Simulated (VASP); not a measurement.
The input files of a VASP run:

**INCAR**
```
# general
SYSTEM=AlB2
PREC  =Accurate
ENCUT =520   # plane-wave cut-off (eV)
LREAL =.FALSE.
LASPH =.TRUE.

# electronic loop
EDIFF =1E-7   # SCF stop (eV)
NELM  =100   # most electronic steps
ALGO  =Normal   # blocked Davidson

# smearing
ISMEAR=1
SIGMA =0.1

# functional
GGA   =PS   # PBEsol

# ions
IBRION=2   # conjugate gradients
NSW   =30   # most ionic steps
ISIF  =4   # ions and shape, fixed volume
EDIFFG=-0.01

# output
LWAVE =.FALSE.
LCHARG=.FALSE.
```

POSCAR:
```
AlB2
1.0
  1.5283102020  -2.6471104509   0.0000000000
  1.5283102020   2.6471104509   0.0000000000
  0.0000000000   0.0000000000   3.3352617053
Al B
1 2
direct
  0.0000000000   0.0000000000   1.0000000000
  0.3333330000   0.6666670000   0.5000000000
  0.6666670000   0.3333330000   0.5000000000
```

**KPOINTS**
```
kpoints
0
gamma
 12 12 9
0 0 0
```

POTCAR, in this order: Al B (PBE.64 set). Program: vasp_std.

Question: Write an equivalent input for Quantum ESPRESSO's pw.x.

Answer: One equivalent input (not run):
```
&CONTROL
  calculation = 'vc-relax'
  pseudo_dir = './pseudo'
  outdir = './out'
  tprnfor = .true.
  tstress = .true.
  nstep = 30
  forc_conv_thr = 0.00039
/
&SYSTEM
  ibrav = 0
  nat = 3
  ntyp = 2
  ecutwfc = 76
  occupations = 'smearing'
  smearing = 'methfessel-paxton'
  degauss = 0.00735
  input_dft = 'pbesol'
/
&ELECTRONS
  conv_thr = 7.3e-09
  electron_maxstep = 100
/
&IONS
/
&CELL
  cell_dofree = 'shape'
/
ATOMIC_SPECIES
  Al 26.982 Al.upf
  B 10.810 B.upf
CELL_PARAMETERS angstrom
     1.5283102   -2.6471105    0.0000000
     1.5283102    2.6471105    0.0000000
     0.0000000    0.0000000    3.3352617
ATOMIC_POSITIONS crystal
  Al   0.0000000  0.0000000  1.0000000
  B    0.3333330  0.6666670  0.5000000
  B    0.6666670  0.3333330  0.5000000
K_POINTS automatic
  12 12 9 0 0 0
```
The two are equivalent in intent, not identical: the potentials are each code's own (VASP's PAW set, PseudoDojo norm-conserving files in pw.x), so ENCUT and ecutwfc are chosen apart and not converted; conv_thr bounds pw.x's estimated SCF error, while EDIFF bounds the energy change between steps; forc_conv_thr acts on force components and is met together with etot_conv_thr.

The compound is AlB2 in the AlB2 type structure. This cell is one point of a volume scan, at 1.06 of the reference volume. Symmetry was kept, so distortions that lower it aren't found.
